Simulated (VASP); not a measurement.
All values below come from LDA (Ceperley-Alder, Perdew-Zunger), VASP's LDA PAW potentials (set 64) (plane waves; VASP).

The input files of a VASP run:

### KPOINTS
```
Automatic mesh
0
Gamma
4 4 4
0.5 0.5 0.5
```

### POSCAR
```
GaN
1
    3.1895680000     0.0000000000     0.0000000000
   -1.5947840000     2.7622460000     0.0000000000
    0.0000000000     0.0000000000     5.1933980000
Ga N
2 2
Direct
  0.6666670000   0.3333330000   0.4990800000
  0.3333330000   0.6666670000   0.9990800000
  0.6666670000   0.3333330000   0.8759200000
  0.3333330000   0.6666670000   0.3759200000
```

INCAR:
```
SYSTEM = GaN
PREC = Accurate; ENCUT = 400; LREAL = .FALSE.
LASPH = .TRUE.
EDIFF = 1E-6; NELM = 100; ALGO = Normal
LMAXMIX = 4
ISMEAR = 0; SIGMA = 0.01
ISIF = 2
LWAVE = .FALSE.; LCHARG = .FALSE.
```

POTCAR, in this order: Ga_d N (LDA.64 set). Program: vasp_std.

Output

OSZICAR:
```
       N       E                     dE             d eps       ncg     rms          rms(c)
DAV:   1     0.251042617160E+03    0.25104E+03   -0.15894E+04   550   0.259E+03
DAV:   2    -0.102048439105E+01   -0.25206E+03   -0.24384E+03   598   0.476E+02
DAV:   3    -0.307240698714E+02   -0.29704E+02   -0.29515E+02   606   0.142E+02
DAV:   4    -0.318590156116E+02   -0.11349E+01   -0.11312E+01   742   0.294E+01
DAV:   5    -0.318786427750E+02   -0.19627E-01   -0.19537E-01   578   0.346E+00    0.105E+01
DAV:   6    -0.279348204976E+02    0.39438E+01   -0.15385E+01   980   0.575E+01    0.331E+00
DAV:   7    -0.279682576819E+02   -0.33437E-01   -0.13913E+00   576   0.950E+00    0.264E+00
DAV:   8    -0.279328018437E+02    0.35456E-01   -0.34534E-01   912   0.717E+00    0.108E+00
DAV:   9    -0.279074797427E+02    0.25322E-01   -0.11787E-01   916   0.535E+00    0.338E-01
DAV:  10    -0.279088492363E+02   -0.13695E-02   -0.59051E-03   742   0.951E-01    0.200E-01
DAV:  11    -0.279080259916E+02    0.82324E-03   -0.41399E-03   888   0.114E+00    0.447E-02
DAV:  12    -0.279080672151E+02   -0.41224E-04   -0.42220E-04   552   0.144E-01    0.524E-02
DAV:  13    -0.279081009466E+02   -0.33731E-04   -0.49413E-05   760   0.806E-02    0.805E-02
DAV:  14    -0.279080657002E+02    0.35246E-04   -0.46210E-04   932   0.255E-01    0.448E-02
DAV:  15    -0.279080986147E+02   -0.32914E-04   -0.76197E-05   872   0.967E-02    0.790E-02
DAV:  16    -0.279080701629E+02    0.28452E-04   -0.34192E-05   818   0.721E-02    0.506E-02
DAV:  17    -0.279080546300E+02    0.15533E-04   -0.41295E-05   800   0.716E-02    0.131E-02
DAV:  18    -0.279080540907E+02    0.53933E-06   -0.10414E-05   798   0.259E-02    0.157E-03
DAV:  19    -0.279080541962E+02   -0.10557E-06   -0.61324E-07   310   0.817E-03
   1 F= -.27908054E+02 E0= -.27908054E+02  d E =-.396302E-21
```

OUTCAR:
```
------------------------ aborting loop because EDIFF is reached ----------------------------------------
  FORCE on cell =-STRESS in cart. coord.  units (eV):
  Direction    XX          YY          ZZ          XY          YZ          ZX
  --------------------------------------------------------------------------------------
  Total       -2.6233921     -2.6233904     -2.4913297      0.0000000      0.0000000     -0.0000000
  in kB      -91.8603230    -91.8602621    -87.2360425      0.0000000      0.0000000     -0.0000000
  external PRESSURE =     -90.3188759 kB  Pullay stress =       0.0000000 kB
  volume of cell :       45.76
      direct lattice vectors                 reciprocal lattice vectors
     3.189568000  0.000000000  0.000000000     0.313522082  0.181012118  0.000000000
    -1.594784000  2.762246000  0.000000000     0.000000000  0.362024237  0.000000000
     0.000000000  0.000000000  5.193398000     0.000000000  0.000000000  0.192552159
  FREE ENERGIE OF THE ION-ELECTRON SYSTEM (eV)
  ---------------------------------------------------
  free  energy   TOTEN  =       -27.9080541962 eV

  energy  without entropy=      -27.9080541962  energy(sigma->0) =      -27.90805420
```
(Selected blocks of OUTCAR.)

File OUTCAR:
```
 val. band max:        4.8549493689   @ k =  -0.1250   0.1250   0.1250

 cond. band min:       8.2052147181   @ k =  -0.1250   0.1250   0.1250


 Fermi energy:         4.9192375816

 k-point     1 :       0.1250    0.1250    0.1250
  band No.  band energies     occupation
      1     -10.3615      2.00000
      2      -9.8561      2.00000
      3      -8.4412      2.00000
      4      -8.4321      2.00000
      5      -8.3762      2.00000
      6      -8.3646      2.00000
      7      -8.2770      2.00000
      8      -8.2243      2.00000
      9      -8.2184      2.00000
     10      -8.1871      2.00000
     11      -8.1132      2.00000
     12      -6.5980      2.00000
     13      -1.2130      2.00000
     14       1.8427      2.00000
     15       2.2563      2.00000
     16       3.2494      2.00000
     17       4.4033      2.00000
     18       4.4907      2.00000
     19       9.1430      0.00000
     20      11.1305      0.00000
     21      12.7470      0.00000
     22      12.9244      0.00000

 k-point     2 :       0.3750    0.1250    0.1250
  band No.  band energies     occupation
      1      -9.9164      2.00000
      2      -9.7865      2.00000
      3      -8.4371      2.00000
      4      -8.3935      2.00000
      5      -8.3017      2.00000
      6      -8.2750      2.00000
      7      -8.2449      2.00000
      8      -8.2065      2.00000
      9      -8.1558      2.00000
     10      -8.1271      2.00000
     11      -6.9885      2.00000
     12      -6.1771      2.00000
     13      -1.3207      2.00000
     14      -0.2527      2.00000
     15       1.0040      2.00000
     16       1.7874      2.00000
     17       3.1110      2.00000
     18       3.4344      2.00000
     19      10.2791      0.00000
     20      11.0053      0.00000
     21      11.6642      0.00000
     22      13.1694      0.00000

 k-point     3 :      -0.3750    0.1250    0.1250
  band No.  band energies     occupation
      1     -10.0695      2.00000
...
```

At this cut-off the stress carries a Pulay error, which pulls relaxed volumes low.

The structure comes from a computed database's GaN entry; how it stands against other phases isn't given here. The cell was not relaxed at this level. The k-mesh is coarse (spacing up to 0.57 per Å, 2π included), so the numbers may not be converged in it. The shift also leaves out Γ, where wurtzite GaN has both its band edges, so the printed band edges are only those of the sampled points and the gap between them is far wider than this level's true gap. The run is one of a series of settings (GGA removed, KPOINTS 4×4×4 Γ-centred mesh shifted by (0.5, 0.5, 0.5), POTCAR Ga_d N (LDA.64 set) against the base run), some of them coarse on purpose.
